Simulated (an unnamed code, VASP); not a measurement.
# Ga2PtSeS4 (1T-PtSSe under alpha-Ga2S3 ferroelectric layer, AC) in two plane-wave programs, part 2 of 2

One calculation is typed for both programs; each brings its own data sets. How far apart do they land? Of the first pair: The structure shown is the start of the unnamed-code relaxation below; VASP solves that cell, so the two are compared at the walk's first step.

VASP 6.6.1 and the unnamed code.

So far: Starting point; the unnamed code: relaxation, PBE with D3(BJ).

## 3. VASP: single point, PBE with D3(BJ), start cell, pair 1

Level of this step: PBE with D3(BJ); plane waves and PAW (Se, Pt, S, Ga_d) (VASP).

The same cell, functional, mesh and smearing now go to VASP, with its own data sets.

Lines of VASP's logs that name or quote its potential files are left out.

File INCAR:

```
SYSTEM = Ga2PtSeS4
PREC = Accurate
ENCUT = 400
EDIFF = 1E-06
NELM = 120
ISMEAR = -1
SIGMA = 0.05
LREAL = .FALSE.
ALGO = Normal
GGA = PE
IVDW = 12
NBANDS = 41
LASPH = .TRUE.
LORBIT = 11
LWAVE = .FALSE.
LCHARG = .FALSE.
ISIF = 2
LDIPOL = .TRUE.
IDIPOL = 3
DIPOL = 0.5 0.5 0.498
LVHAR = .TRUE.
GGA_COMPAT = .FALSE.
EFERMI = MIDGAP
NELMDL = -8
KPAR = 2
```

File POSCAR:

```
Ga2PtSeS4
1.0
    3.6550000000      0.0000000000      0.0000000000
   -1.8275000000      3.1653230000      0.0000000000
    0.0000000000      0.0000000000     53.6266930000
Se Pt S Ga
1 1 4 2
Direct
    0.6666667193      0.3333334386      0.3943931430
    0.0000000000      0.0000000000      0.4172918140
    0.3333332807      0.6666665614      0.4339705974
    0.6666667193      0.3333334386      0.4899128872
    0.0000000000      0.0000000000      0.5532676050
    0.6666667193      0.3333334386      0.6056068570
    0.0000000000      0.0000000000      0.5109379391
    0.3333332807      0.6666665614      0.5822975696
```

File KPOINTS:

```
Automatic mesh
0
Gamma
12 12 1
0 0 0
```

PAW data sets: Se, Pt, S and Ga_d (PBE family, release 64).

Started as:

```bash
> mpirun -np 2 vasp_std
```

Numbers of over 12 decimals in the logs are rounded to 6 here.

Log:

```text
[banner, memory and clock lines left out]
running    2 mpi-ranks, on    1 nodes
 distrk:  each k-point on    1 cores,    2 groups
 distr:  one band on    1 cores,    1 groups

 POSCAR found type information on POSCAR SePtS Ga
 POSCAR found :  4 types and       8 ions
 LDA part: xc-table for (Slater+PW92), standard interpolation
|                                                                             |
|           W    W    AA    RRRRR   N    N  II  N    N   GGGG   !!!           |
|           W    W   A  A   R    R  NN   N  II  NN   N  G    G  !!!           |
|           W    W  A    A  R    R  N N  N  II  N N  N  G       !!!           |
|           W WW W  AAAAAA  RRRRR   N  N N  II  N  N N  G  GGG   !            |
|           WW  WW  A    A  R   R   N   NN  II  N   NN  G    G                |
|           W    W  A    A  R    R  N    N  II  N    N   GGGG   !!!           |
|                                                                             |
|     One of the lattice vectors is very long (>50 A), but AMIN is rather     |
|     large. This can spoil convergence since charge sloshing might occur     |
|     along the long lattice vector. If problems with convergence are         |
|     observed, try to decrease AMIN to a smaller value (e.g. 0.01).          |
|     Note: This warning only applies if the self-consistency cycle is        |
|     used.                                                                   |
|                                                                             |

 POSCAR, INCAR and KPOINTS ok, starting setup
 FFT: planning ... GRIDC
 FFT: planning ... GRID_SOFT
 FFT: planning ... GRID
 WAVECAR not read
 entering main loop
       N       E                     dE             d eps       ncg     rms          rms(c)
DAV:   1     0.491487060060E+03    0.49149E+03   -0.23229E+04  1838   0.111E+03
DAV:   2     0.328548225826E+02   -0.45863E+03   -0.44569E+03  2200   0.264E+02
DAV:   3    -0.337407889512E+02   -0.66596E+02   -0.65603E+02  1978   0.107E+02
DAV:   4    -0.372708254161E+02   -0.35300E+01   -0.34914E+01  2362   0.287E+01
DAV:   5    -0.373402223880E+02   -0.69397E-01   -0.69278E-01  2050   0.369E+00
DAV:   6    -0.373437224555E+02   -0.35001E-02   -0.34994E-02  2412   0.821E-01
DAV:   7    -0.373437807661E+02   -0.58311E-04   -0.58298E-04  2060   0.106E-01
DAV:   8    -0.373437832169E+02   -0.24508E-05   -0.24508E-05  2292   0.203E-02    0.214E+01
DAV:   9    -0.353221726673E+02    0.20216E+01   -0.79947E+00  1995   0.341E+01    0.136E+01
DAV:  10    -0.353081614244E+02    0.14011E-01   -0.36925E+00  1916   0.117E+01    0.515E+00
DAV:  11    -0.351972111775E+02    0.11095E+00   -0.42359E-01  1860   0.561E+00    0.150E+00
DAV:  12    -0.351876497295E+02    0.95614E-02   -0.96300E-02  2044   0.196E+00    0.497E-01
DAV:  13    -0.351870556526E+02    0.59408E-03   -0.19441E-02  1866   0.879E-01    0.305E-01
DAV:  14    -0.351872875592E+02   -0.23191E-03   -0.22812E-03  2156   0.265E-01    0.177E-01
[...]
DAV:  21    -0.351875850589E+02   -0.65806E-04   -0.32392E-06  1348   0.553E-03    0.216E-03
DAV:  22    -0.351876141425E+02   -0.29084E-04   -0.12341E-06  1340   0.378E-03    0.262E-03
DAV:  23    -0.351876296725E+02   -0.15530E-04   -0.32192E-07  1276   0.204E-03    0.155E-03
DAV:  24    -0.351876463251E+02   -0.16653E-04   -0.74998E-07  1268   0.207E-03    0.529E-04
DAV:  25    -0.351876507855E+02   -0.44604E-05   -0.65310E-08  1252   0.112E-03    0.261E-04
DAV:  26    -0.351876545279E+02   -0.37424E-05   -0.38433E-08  1148   0.709E-04    0.302E-04
DAV:  27    -0.351876570892E+02   -0.25613E-05   -0.44133E-08  1156   0.628E-04    0.126E-04
DAV:  28    -0.351876575691E+02   -0.47993E-06   -0.95715E-09  1148   0.403E-04
   1 F= -.37525390E+02 E0= -.37525293E+02  d E =-.194752E-03
```

Hardware: 2 MPI ranks of Intel Xeon 6975P-C (Granite Rapids), shared host.

From OUTCAR (step 3):

```text
ion  position               nearest neighbor table
   1  0.667  0.333  0.394-   2 2.44   2 2.44   2 2.44
   2  0.000  0.000  0.417-   3 2.29   3 2.29   3 2.29   1 2.44   1 2.44   1 2.44
   3  0.333  0.667  0.434-   2 2.29   2 2.29   2 2.29
   4  0.667  0.333  0.490-   7 2.39   7 2.39   7 2.39
   5  0.000  0.000  0.553-   7 2.27   8 2.62   8 2.62   8 2.62
   6  0.667  0.333  0.606-   8 2.45   8 2.45   8 2.45
   7  0.000  0.000  0.511-   5 2.27   4 2.39   4 2.39   4 2.39
   8  0.333  0.667  0.582-   6 2.45   6 2.45   6 2.45   5 2.62   5 2.62   5 2.62

  LATTYP: Found a hexagonal cell.
 ALAT       =     3.6550000000
 C/A-ratio  =    14.6721458276

 Subroutine GETGRP returns: Found  6 space group operations
 (whereof  6 operations were pure point group operations)

The static configuration has the point symmetry C_3v.

 Found     19 irreducible k-points:

   k-points           NKPTS =     19   k-points in BZ     NKDIM =     19   number of bands    NBANDS=     41

   dimension x,y,z NGX =    24 NGY =   24 NGZ =  350
   dimension x,y,z NGXF=    48 NGYF=   48 NGZF=  700

   ENCUT  =  400.0 eV  29.40 Ry    5.42 a.u.   5.96  5.96 87.45*2*pi/ulx,y,z

   NELECT =      66.0000    total number of electrons

 k-points in reciprocal lattice and weights: Automatic mesh
   0.00000000  0.00000000  0.00000000       0.007
   0.08333333  0.00000000  0.00000000       0.042
   0.16666667  0.00000000  0.00000000       0.042
   0.25000000  0.00000000  0.00000000       0.042
   0.33333333  0.00000000  0.00000000       0.042
   0.41666667  0.00000000  0.00000000       0.042
   0.50000000  0.00000000  0.00000000       0.021
   0.08333333  0.08333333  0.00000000       0.042
   0.16666667  0.08333333  0.00000000       0.083
[...]
0.33333333  0.25000000  0.00000000       0.083
   0.33333333  0.33333333  0.00000000       0.014

 dipolmoment           0.000000      0.000000      0.141791 electrons x Angstroem

 average (electrostatic) potential at core
       1 -62.1486       2 -78.4662       3 -95.4014       4 -94.7356       5 -93.7211
       6 -93.1880       7 -73.5604       8 -72.5865

 E-fermi :  -2.6048

 k-point     1 :       0.0000    0.0000    0.0000
  band No.  band energies     occupation
    ...
     29      -3.8537      2.00000
     30      -3.3057      2.00000
     31      -3.3057      2.00000
     32      -2.9864      1.99903
     33      -2.9864      1.99903
     34      -1.3944      0.00000
     35      -0.3718      0.00000
     36      -0.3718      0.00000
     37      -0.1678      0.00000
     38       0.8024      0.00000
    ...

 k-point     2 :       0.0833    0.0000    0.0000
  band No.  band energies     occupation
    ...
     29      -3.7368      2.00000
     30      -3.6299      2.00000
     31      -3.4932      2.00000
     32      -3.2714      2.00000
     33      -2.9369      1.99739
     34      -1.0955      0.00000
     35      -0.8728      0.00000
     36      -0.5352      0.00000
     37       0.1268      0.00000
     38       1.0028      0.00000
    ...

 k-point     3 :       0.1667    0.0000    0.0000
  band No.  band energies     occupation
    ...
     29      -4.2400      2.00000
     30      -3.8472      2.00000
     31      -3.7633      2.00000
     32      -3.4472      2.00000
     33      -2.9407      1.99759
     34      -1.8161      0.00000
     35      -0.8063      0.00000
     36      -0.6502      0.00000
     37       0.3264      0.00000
     38       1.1848      0.00000
    ...

 Edisp (eV)   -2.33773

  Total       3.01856     3.01856     0.10564    -0.00000     0.00000     0.00000
  in kB       7.79515     7.79515     0.27280    -0.00000     0.00000     0.00000
  external pressure =        5.29 kB  Pullay stress =        0.00 kB

  energy-cutoff  :      400.00
  volume of cell :      620.42
      direct lattice vectors                 reciprocal lattice vectors
     3.655000000  0.000000000  0.000000000     0.273597811  0.157961763  0.000000000
    -1.827500000  3.165323000  0.000000000     0.000000000  0.315923525  0.000000000
     0.000000000  0.000000000 53.626693000     0.000000000  0.000000000  0.018647430

 POSITION                                       TOTAL-FORCE (eV/Angst)
 -----------------------------------------------------------------------------------
      1.82750      1.05511     21.15000         0.000000      0.000000     -1.723717
      0.00000      0.00000     22.37798         0.000000      0.000000     -1.734639
      0.00000      2.11022     23.27241        -0.000000      0.000000      3.558300
      1.82750      1.05511     26.27241        -0.000000     -0.000000      0.701729
      0.00000      0.00000     29.66991         0.000000      0.000000     -0.292115
      1.82750      1.05511     32.47669        -0.000000      0.000000     -1.063833
      0.00000      0.00000     27.39991         0.000000      0.000000     -0.050191
      0.00000      2.11022     31.22669         0.000000     -0.000000      0.604466
 -----------------------------------------------------------------------------------
    total drift:                               -0.000001     -0.000179     -0.000168

  FREE ENERGIE OF THE ION-ELECTRON SYSTEM (eV)
  ---------------------------------------------------
  free  energy   TOTEN  =       -37.5253900637 eV

  energy  without entropy=      -37.5251953121  energy(sigma->0) =      -37.52529269

 vacuum level on the upper side and lower side of the slab         3.860         1.643

 total charge
# of ion       s       p       d       tot
------------------------------------------
    1        1.485   2.304   0.075   3.864
    2        0.743   0.897   8.095   9.736
    3        1.350   2.341   0.000   3.690
    4        1.353   2.339   0.000   3.692
    5        1.347   2.361   0.000   3.709
    6        1.360   2.311   0.000   3.670
    7        0.833   0.703  10.034  11.570
    8        0.781   0.606  10.039  11.426
--------------------------------------------------
tot          9.251  13.863  28.243  51.357

[... 3 further parts left out ...]
```

## 4. Comparison

Known differences besides the potentials themselves: the unnamed code cuts the interaction across the vacuum, VASP repeats the sheet with a dipole correction (LDIPOL); the data sets hold 84 valence electrons in the unnamed code (on its default PAW (the set named soft_2) files) and 66 in VASP; the cutoff is 420 eV in the unnamed code and 400 eV in VASP. Total energies have different zeros and are not compared.

Forces (eV/Å; atoms numbered as in POSCAR):

```tsv
atom	unnamed code x, y, z	VASP x, y, z
Se1	0.000, 0.000, -1.724	0.000, 0.000, -1.724
Pt2	0.000, 0.000, -1.761	0.000, 0.000, -1.735
S3	0.000, 0.000, 3.586	0.000, 0.000, 3.558
S4	0.000, 0.000, 0.709	0.000, 0.000, 0.702
S5	0.000, 0.000, -0.270	0.000, 0.000, -0.292
S6	0.000, 0.000, -1.064	0.000, 0.000, -1.064
Ga7	0.000, 0.000, -0.066	0.000, 0.000, -0.050
Ga8	0.000, 0.000, 0.591	0.000, 0.000, 0.604
```

The forces differ by 10.0 meV/Å r.m.s., which is 1.1 % of the r.m.s. force of 0.929 eV/Å (both taken over all components). Where the cell holds vacuum, a pressure given here is an average over it and none of the material.

## 5. The unnamed code: relaxation, PBE with D3(BJ)

This run makes the geometry at which the two programs are then compared.

The structure compared here is the end of the unnamed-code relaxation.

This is the run of step 2 again, met here at its other cell.

## 6. VASP: single point, PBE with D3(BJ), relaxed cell, pair 2

The same cell, functional, mesh and smearing now go to VASP, with its own data sets.

Edit INCAR of step 3 so:

```diff
@@ -19,3 +19,3 @@
 IDIPOL = 3
-DIPOL = 0.5 0.5 0.498
+DIPOL = 0.5 0.5 0.499
 LVHAR = .TRUE.
```

File POSCAR:

```
Ga2PtSeS4
1.0
    3.6176007707      0.0000000000      0.0000000000
   -1.8088003854      3.1329341682      0.0000000000
    0.0000000000      0.0000000000     53.6266931341
Se Pt S Ga
1 1 4 2
Direct
    0.6666666667      0.3333333333      0.3924010721
    0.0000000000      0.0000000000      0.4177876271
    0.3333333333      0.6666666667      0.4402873041
    0.6666666667      0.3333333333      0.4915075409
    0.0000000000      0.0000000000      0.5520962225
    0.6666666667      0.3333333333      0.6019460344
    0.0000000000      0.0000000000      0.5110083195
    0.3333333333      0.6666666667      0.5806442922
```

KPOINTS is that of step 3.

Started as:

```bash
> mpirun -np 2 vasp_std
```

Log:

```text
[banner, memory and clock lines left out]
running    2 mpi-ranks, on    1 nodes
[...]
LDA part: xc-table for (Slater+PW92), standard interpolation
 [... a notice as in an earlier step ...]

 POSCAR, INCAR and KPOINTS ok, starting setup
[...]
entering main loop
       N       E                     dE             d eps       ncg     rms          rms(c)
DAV:   1     0.491620299395E+03    0.49162E+03   -0.23188E+04  1814   0.111E+03
DAV:   2     0.327374946115E+02   -0.45888E+03   -0.44487E+03  2224   0.266E+02
DAV:   3    -0.344532328251E+02   -0.67191E+02   -0.66111E+02  2009   0.108E+02
DAV:   4    -0.378866723891E+02   -0.34334E+01   -0.34097E+01  2378   0.285E+01
[...]
DAV:  27    -0.358740540205E+02   -0.27434E-05   -0.29374E-08  1146   0.719E-04    0.467E-04
DAV:  28    -0.358740566945E+02   -0.26740E-05   -0.34666E-08  1129   0.565E-04    0.139E-04
DAV:  29    -0.358740574436E+02   -0.74909E-06   -0.14434E-08  1129   0.419E-04
   1 F= -.38288751E+02 E0= -.38288741E+02  d E =-.192096E-04
```

Hardware: 2 MPI ranks of Intel Xeon 6975P-C (Granite Rapids), shared host.

OUTCAR, selected parts (step 6):

```text
 Edisp (eV)   -2.41469

  Total      -0.21792    -0.21792    -0.20391     0.00000    -0.00000     0.00000
  in kB      -0.57446    -0.57446    -0.53753     0.00000    -0.00000     0.00000
  external pressure =       -0.56 kB  Pullay stress =        0.00 kB

 POSITION                                       TOTAL-FORCE (eV/Angst)
 -----------------------------------------------------------------------------------
      1.80880      1.04431     21.04317         0.000000     -0.000000      0.002542
      0.00000      0.00000     22.40457         0.000000     -0.000000      0.028072
     -0.00000      2.08862     23.61115        -0.000000     -0.000000     -0.032864
      1.80880      1.04431     26.35792        -0.000000      0.000000     -0.006601
      0.00000      0.00000     29.60709        -0.000000     -0.000000     -0.036403
      1.80880      1.04431     32.28038        -0.000000      0.000000     -0.002231
      0.00000      0.00000     27.40369         0.000000      0.000000      0.029618
     -0.00000      2.08862     31.13803         0.000000     -0.000000      0.017866
 -----------------------------------------------------------------------------------
    total drift:                                0.000000      0.000000     -0.001030

  FREE ENERGIE OF THE ION-ELECTRON SYSTEM (eV)
  ---------------------------------------------------
  free  energy   TOTEN  =       -38.2887505151 eV

  energy  without entropy=      -38.2887313055  energy(sigma->0) =      -38.28874091

[... 1 part as in an earlier step ...]

[... 2 further parts left out ...]
[key lines of the parts left out:]
E-fermi :  -2.6176
```

## 7. Differences

What differs besides the data sets and the points named for the pairs above, as far as they apply: the data sets hold 84 valence electrons in the unnamed code (on its default PAW (the set named soft_2) files) and 66 in VASP. Total energies have different zeros and are not compared.

Both answers:

```tsv
quantity	unnamed code	VASP	difference
gap on the k mesh (eV)	0.915	0.911	+0.005
```

The largest component of a force difference here is 35 meV/Å. A gap on the mesh is an upper bound, since the band edges may lie between its points; neither run holds spin-orbit coupling, which can move the band edges of a compound of Pt. Where the cell holds vacuum, a pressure given here is an average over it and none of the material.

## 8. Outcome

| Property | Result |
| --- | --- |
| r.m.s. force difference (single point, PBE with D3(BJ), start cell, pair 1) | 1.1 % of the r.m.s. force |
| r.m.s. force difference (single point, PBE with D3(BJ), relaxed cell, pair 2) | 13 meV/Å |

**Reading.** The r.m.s. force difference is 13 meV/Å (single point, PBE with D3(BJ), relaxed cell, pair 2), beyond the 12 meV/Å picked in this series as the mark of a large difference. The data sets hold unlike numbers of valence electrons (84 in the unnamed code and 66 in VASP), so part of the differences may come from the potentials. What causes the difference of the single point, PBE with D3(BJ), relaxed cell, pair 2 pair stays open here. Such differences can come from data sets, numerical settings and the points named under the comparisons, not from the functional's error against experiment.

[Lines on the potential files, build, host, timing and source positions are cut from VASP's logs without a mark.]

[Logs are printed without paths, hosts, clocks, repeated set-up lines and the standing remarks that a program may print on its own settings, such as how far it seeks lower states.]

[Hosts, paths, dates, database ids (printed as entryN), source tags and the programs' standing remarks are cut or masked in the printed files.]

[VASP runs that did not converge can be left out without a line of their own.]
